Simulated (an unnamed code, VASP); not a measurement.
# Cross-check of B3P3H4 (armchair BP ribbon N=3 H edges) between VASP and the unnamed code, part 2 of 2

One calculation is typed for both programs; each brings its own data sets. How far apart do they land? Of the first pair: The structure shown is the start of the unnamed-code relaxation below; VASP solves that cell, so the two are compared at the walk's first step.

VASP 6.6.1 and the unnamed code.

So far: Set-up; the unnamed code: relaxation, PBE; VASP: single point, PBE, start cell, pair 1.

**3. VASP: single point, PBE, start cell, pair 1 (continued)**

Level of this step: PBE; plane waves and PAW (B, P, H) (VASP).

Numbers of over 12 decimals in the logs are rounded to 6 here.

OUTCAR, selected parts (step 3):

```text
ion  position               nearest neighbor table
   1  0.372  0.500  0.000-   9 1.15   6 1.86   4 1.86
   2  0.628  0.500  0.000-  10 1.15   6 1.86   5 1.86
   3  0.500  0.500  0.500-   4 1.86   5 1.86   6 1.86
   4  0.372  0.500  0.333-   7 1.38   3 1.86   1 1.86
   5  0.628  0.500  0.333-   8 1.38   3 1.86   2 1.86
   6  0.500  0.500  0.833-   1 1.86   2 1.86   3 1.86
   7  0.278  0.500  0.457-   4 1.38
   8  0.722  0.500  0.457-   5 1.38
   9  0.293  0.500  0.897-   1 1.15
  10  0.707  0.500  0.897-   2 1.15

  LATTYP: Found a simple orthorhombic cell.
 ALAT       =     5.5800000000
 B/A-ratio  =     1.2544802867
 C/A-ratio  =     2.2602150538

 Subroutine GETGRP returns: Found  4 space group operations
 (whereof  4 operations were pure point group operations)

The static configuration has the point symmetry C_2v.

 Found      8 irreducible k-points:

   k-points           NKPTS =      8   k-points in BZ     NKDIM =      8   number of bands    NBANDS=     24

   dimension x,y,z NGX =    84 NGY =   48 NGZ =   40
   dimension x,y,z NGXF=   168 NGYF=   96 NGZF=   80

   ENCUT  =  420.0 eV  30.87 Ry    5.56 a.u.  21.07 11.70  9.32*2*pi/ulx,y,z

   NELECT =      28.0000    total number of electrons

 k-points in reciprocal lattice and weights: Automatic mesh
   0.00000000  0.00000000  0.00000000       0.067
   0.00000000  0.00000000  0.06666667       0.133
   0.00000000  0.00000000  0.13333333       0.133
   0.00000000  0.00000000  0.20000000       0.133
   0.00000000  0.00000000  0.26666667       0.133
   0.00000000  0.00000000  0.33333333       0.133
   0.00000000  0.00000000  0.40000000       0.133
   0.00000000  0.00000000  0.46666667       0.133

 average (electrostatic) potential at core
       1 -34.9806       2 -34.9806       3 -35.4896       4 -91.3076       5 -91.3076
       6 -90.9851       7 -41.2444       8 -41.2444       9 -39.3903      10 -39.3903

 E-fermi :  -2.3898

 k-point     1 :       0.0000    0.0000    0.0000
  band No.  band energies     occupation
    ...
     10      -6.1026      2.00000
     11      -5.6423      2.00000
     12      -5.5451      2.00000
     13      -4.1580      2.00000
     14      -3.1117      2.00000
     15      -1.6690      0.00000
     16      -0.2717      0.00000
     17       0.3317      0.00000
     18       0.8514      0.00000
     19       1.4376      0.00000
    ...

 k-point     2 :       0.0000    0.0000    0.0667
  band No.  band energies     occupation
    ...
     10      -6.0854      2.00000
     11      -5.6631      2.00000
     12      -5.5517      2.00000
     13      -4.1513      2.00000
     14      -3.2209      2.00000
     15      -1.5531      0.00000
     16      -0.3066      0.00000
     17       0.3378      0.00000
     18       0.8670      0.00000
     19       1.4721      0.00000
    ...

 k-point     3 :       0.0000    0.0000    0.1333
  band No.  band energies     occupation
    ...
     10      -6.0339      2.00000
     11      -5.7220      2.00000
     12      -5.5811      2.00000
     13      -4.1321      2.00000
     14      -3.4775      2.00000
     15      -1.2765      0.00000
     16      -0.4022      0.00000
     17       0.3507      0.00000
     18       0.9127      0.00000
     19       1.5541      0.00000
    ...

  Total        0.4327405      0.4969601     -0.7534265      0.0000000      0.0000000      0.0000000
  in kB        1.4074140      1.6162774     -2.4503904      0.0000000      0.0000000      0.0000000
  external PRESSURE =       0.1911003 kB  Pullay stress =       0.0000000 kB

  energy-cutoff  :      420.00
  volume of cell :      492.62
      direct lattice vectors                 reciprocal lattice vectors
    12.612000000  0.000000000  0.000000000     0.079289565  0.000000000  0.000000000
     0.000000000  7.000000000  0.000000000     0.000000000  0.142857143  0.000000000
     0.000000000  0.000000000  5.580000000     0.000000000  0.000000000  0.179211470

 POSITION                                       TOTAL-FORCE (eV/Angst)
 -----------------------------------------------------------------------------------
      4.69519      3.50000      0.00000         0.960488      0.000000      1.009522
      7.91681      3.50000      0.00000        -0.960488      0.000000      1.009522
      6.30600      3.50000      2.79000         0.000000      0.000000      0.093106
      4.69519      3.50000      1.86000         1.418248      0.000000     -1.344526
      7.91681      3.50000      1.86000        -1.418248     -0.000000     -1.344526
      6.30600      3.50000      4.65000         0.000000      0.000000      0.968837
      3.50008      3.50000      2.55000        -0.470942      0.000000      0.371401
      9.11192      3.50000      2.55000         0.470942     -0.000000      0.371401
      3.69926      3.50000      5.00500        -1.082545      0.000000     -0.567368
      8.91274      3.50000      5.00500         1.082545     -0.000000     -0.567368
 -----------------------------------------------------------------------------------
    total drift:                               -0.000000     -0.000000      0.000688

  FREE ENERGIE OF THE ION-ELECTRON SYSTEM (eV)
  ---------------------------------------------------
  free  energy   TOTEN  =       -49.0623841428 eV

  energy  without entropy=      -49.0623840041  energy(sigma->0) =      -49.06238407

 total charge
# of ion       s       p       d       tot
------------------------------------------
    1        0.718   1.243   0.000   1.961
    2        0.718   1.243   0.000   1.961
    3        0.694   1.226   0.000   1.921
    4        0.981   1.636   0.000   2.618
    5        0.981   1.636   0.000   2.618
    6        0.988   1.632   0.000   2.619
    7        0.577   0.027   0.000   0.604
    8        0.577   0.027   0.000   0.604
    9        0.637   0.025   0.000   0.662
   10        0.637   0.025   0.000   0.662
--------------------------------------------------
tot          7.510   8.720   0.000  16.230

[... 3 further parts left out ...]
```

**4. Comparison**

Forces (eV/Å; atoms numbered as in POSCAR):

| atom | unnamed code x, y, z | VASP x, y, z |
| --- | --- | --- |
| B1 | 0.940, 0.000, 1.002 | 0.960, 0.000, 1.010 |
| B2 | -0.940, 0.000, 1.002 | -0.960, 0.000, 1.010 |
| B3 | 0.000, 0.000, 0.085 | 0.000, 0.000, 0.093 |
| P4 | 1.430, 0.000, -1.355 | 1.418, 0.000, -1.345 |
| P5 | -1.430, 0.000, -1.355 | -1.418, 0.000, -1.345 |
| P6 | 0.000, 0.000, 0.974 | 0.000, 0.000, 0.969 |
| H7 | -0.495, 0.000, 0.385 | -0.471, 0.000, 0.371 |
| H8 | 0.495, 0.000, 0.385 | 0.471, 0.000, 0.371 |
| H9 | -1.071, 0.000, -0.561 | -1.083, 0.000, -0.567 |
| H10 | 1.071, 0.000, -0.561 | 1.083, 0.000, -0.567 |

The forces differ by 11 meV/Å r.m.s., which is 1.5 % of the r.m.s. force of 0.734 eV/Å (both taken over all components).

**5. The unnamed code: relaxation, PBE**

This run makes the geometry at which the two programs are then compared. The cell compared in this pair holds 496.91 Å³, against 492.62 Å³ for the pair before.

The structure compared here is the end of the unnamed-code relaxation.

This is the run of step 2 again, met here at its other cell.

**6. VASP: single point, PBE, cell relaxed in part, pair 2**

The same cell, functional, mesh and smearing now go to VASP, with its own data sets.

The input, INCAR:

```
SYSTEM = B3P3H4
PREC = Accurate
ENCUT = 500
EDIFF = 1E-06
NELM = 120
ISMEAR = -1
SIGMA = 0.05
LREAL = .FALSE.
ALGO = Normal
GGA = PE
NBANDS = 24
LORBIT = 11
LWAVE = .FALSE.
LCHARG = .FALSE.
ISIF = 2
LASPH = .TRUE.
GGA_COMPAT = .FALSE.
EFERMI = MIDGAP
KPAR = 2
```

The input, POSCAR:

```
B3P3H4
1.0
   12.6120000000      0.0000000000      0.0000000000
    0.0000000000      7.0000000000      0.0000000000
    0.0000000000      0.0000000000      5.6285223149
B P H
3 3 4
Direct
    0.3729116812      0.5000000000      0.0020791644
    0.6270883188      0.5000000000      0.0020791644
    0.5000000000      0.5000000000      0.5056478724
    0.3781756164      0.5000000000      0.3255748097
    0.6218243836      0.5000000000      0.3255748097
    0.5000000000      0.5000000000      0.8394574992
    0.2814551333      0.5000000000      0.4512184027
    0.7185448667      0.5000000000      0.4512184027
    0.2891617231      0.5000000000      0.9025175889
    0.7108382769      0.5000000000      0.9025175889
```

The input, KPOINTS:

```
Automatic mesh
0
Gamma
1 1 15
0 0 0
```

PAW data sets: B, P and H (PBE family, release 64).

Run with:

```sh
$ mpirun -np 2 vasp_std
```

The log of the run:

```text
[... set-up lines as in an earlier step ...]
 entering main loop
       N       E                     dE             d eps       ncg     rms          rms(c)
DAV:   1     0.159377502681E+03    0.15938E+03   -0.85091E+03   384   0.784E+02
DAV:   2    -0.289092650576E+02   -0.18829E+03   -0.18189E+03   584   0.153E+02
DAV:   3    -0.528683088327E+02   -0.23959E+02   -0.23842E+02   488   0.637E+01
DAV:   4    -0.534969023260E+02   -0.62859E+00   -0.62708E+00   560   0.122E+01
[...]
DAV:  20    -0.492758362652E+02   -0.58455E-05   -0.55352E-07   376   0.251E-03    0.726E-04
DAV:  21    -0.492758374231E+02   -0.11579E-05   -0.66746E-08   344   0.949E-04    0.247E-04
DAV:  22    -0.492758383902E+02   -0.96707E-06   -0.71937E-08   312   0.831E-04
   1 F= -.49275838E+02 E0= -.49275838E+02  d E =-.111067E-06
```

OUTCAR, selected parts (step 6):

```text
  Total       -0.2338147      0.5770176     -0.1924584      0.0000000      0.0000000      0.0000000
  in kB       -0.7538866      1.8604724     -0.6205420      0.0000000      0.0000000      0.0000000
  external PRESSURE =       0.1620146 kB  Pullay stress =       0.0000000 kB

 POSITION                                       TOTAL-FORCE (eV/Angst)
 -----------------------------------------------------------------------------------
      4.70316      3.50000      0.01170         0.023533      0.000000     -0.002400
      7.90884      3.50000      0.01170        -0.023533     -0.000000     -0.002400
      6.30600      3.50000      2.84605         0.000000      0.000000     -0.000061
      4.76955      3.50000      1.83251        -0.021136      0.000000      0.021618
      7.84245      3.50000      1.83251         0.021136     -0.000000      0.021618
      6.30600      3.50000      4.72491         0.000000      0.000000     -0.000915
      3.54971      3.50000      2.53969         0.031885      0.000000     -0.020174
      9.06229      3.50000      2.53969        -0.031885      0.000000     -0.020174
      3.64691      3.50000      5.07984        -0.007673      0.000000      0.001443
      8.96509      3.50000      5.07984         0.007673      0.000000      0.001443
 -----------------------------------------------------------------------------------
    total drift:                               -0.000000      0.000000     -0.000147

  FREE ENERGIE OF THE ION-ELECTRON SYSTEM (eV)
  ---------------------------------------------------
  free  energy   TOTEN  =       -49.2758383902 eV

  energy  without entropy=      -49.2758382791  energy(sigma->0) =      -49.27583833

[... 1 part as in an earlier step ...]

[... 2 further parts left out ...]
[key lines of the parts left out:]
E-fermi :  -2.5143
```

**7. Side by side**

What differs besides the data sets and the points named for the pairs above, as far as they apply: the cutoff is 420 eV in the unnamed code and 500 eV in VASP; the unnamed code's pressure holds a Pulay correction, VASP's none. Total energies have different zeros and are not compared.

Compared:

| quantity | unnamed code | VASP | difference |
| --- | --- | --- | --- |
| pressure (GPa) | 0.08 | 0.02 | +0.06 |
| gap on the k mesh (eV) | 1.457 | 1.465 | -0.008 |

The largest component of a force difference here is 30 meV/Å. A gap on the mesh is an upper bound, since the band edges may lie between its points.

**8. Summary of results**

```
r.m.s. force difference (single point, PBE, start cell, pair 1)           : 1.5 % of the r.m.s. force
r.m.s. force difference (single point, PBE, cell relaxed in part, pair 2) : 12 meV/Å
```

The r.m.s. force difference is 12 meV/Å (single point, PBE, cell relaxed in part, pair 2), at about the 12 meV/Å picked in this series as the mark of a large difference. What causes the difference of the single point, PBE, cell relaxed in part, pair 2 pair stays open here. How closely two codes agree says nothing of how well the functional describes the real material.

[Lines on the potential files, build, host, timing and source positions are cut from VASP's logs without a mark.]

[Logs are printed without paths, hosts, clocks, repeated set-up lines and the standing remarks that a program may print on its own settings, such as how far it seeks lower states.]

[Hosts, paths, dates, database ids (printed as entryN), source tags and the programs' standing remarks are cut or masked in the printed files.]

[VASP runs that did not converge can be left out without a line of their own.]
